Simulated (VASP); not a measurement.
Energy against volume of Mg2Ge (antifluorite). These are r2SCAN meta-GGA, VASP's PBE PAW potentials (set 64) (plane waves; VASP) values and carry that method's errors. Numerical set-up: 520 eV cut-off, 6×6×6 Γ-centred mesh, Gaussian smearing of 0.050 eV, potentials Mg Ge_d.

```
V (Å³/atom)  E (eV/atom)
-----------  -----------
20.149          -7.72283
20.792          -7.73391
21.435          -7.73709
22.078          -7.73350
```

### Question
Fit these four points and predict the energy of the run at 22.721 Å³/atom.

### Answer
A cubic in V^(−2/3), the third-order Birch-Murnaghan form, passes through the four points with V0 = 21.40 Å³/atom and B0 = 57 GPa, and gives -7.7241 eV/atom there. The run gave -7.7240 eV/atom, +0.1 meV/atom from the fit; all five points give B0 = 57 GPa.

The compound is Mg2Ge in the antifluorite structure. It was relaxed first.
